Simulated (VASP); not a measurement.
Given:

```
ErLuO3
1.0
    4.02762     0.00000     0.00000
    0.00000     4.02762     0.00000
    0.00000     0.00000     4.02762
Er Lu O
1 1 3
Direct
  0.00000   0.00000   0.00000
  0.50000   0.50000   0.50000
  0.00000   0.50000   0.50000
  0.50000   0.50000   0.00000
  0.50000   0.00000   0.50000
```
Starting moments (μB, in the order of the record's atoms Er Lu O O O): 3.0 0.0 0.0 0.0 0.0.

Method: PBEsol GGA, VASP's PBE PAW potentials (set 64) (plane waves; VASP). Numerical set-up: 400 eV cut-off, 5×5×5 Γ-centred mesh, Fermi-Dirac smearing of 0.10 eV, potentials Er Lu O.

At this cut-off the stress carries a Pulay error, which pulls relaxed volumes low. Energy and stress use the plane-wave basis of the starting cell. Only Er was given a starting moment. Its 4f electrons are in the valence and no Hubbard U is used, though semilocal functionals describe open 4f shells poorly.

### Question
The ions, cell shape and volume are relaxed. Predict the relaxed structure.

### Answer

```
ErLuO3
1.0
    4.09791     0.00000     0.00000
    0.00000     4.09791     0.00000
    0.00000     0.00000     4.09791
Er Lu O
1 1 3
Direct
  0.00000   0.00000   0.00000
  0.50000   0.50000   0.50000
  0.00000   0.50000   0.50000
  0.50000   0.50000   0.00000
  0.50000   0.00000   0.50000
```
Space group Pm-3m (221), at a tolerance of 0.03 Å. The cell ends with -2.66 μB, on the sites -2.51 -0.02 -0.03 -0.03 -0.03 μB. Without spin–orbit coupling the overall sign of the moments is arbitrary, so the change of sign from the start has no physical meaning. The run ends metallic, which PBEsol without a U can wrongly give for an open 4f shell.

### Question
How do energy and volume change from the first to the last step?

### Answer
The energy (σ→0) changes by -23.9 meV/atom and the volume by +5.3 %, in 11 ionic steps.

The structure was generated: ErLuO3 was put into an ordered model structure, which need not be its known phase. This run relaxes it. Symmetry was kept, so distortions that lower it aren't found. The k-mesh is coarse (spacing up to 0.31 per Å, 2π included), so the numbers may not be converged in it. The run is one of a series of settings (EDIFFG = -0.01, IBRION = 2, ISIF = 3, NSW = 50 against the base run), some of them coarse on purpose.
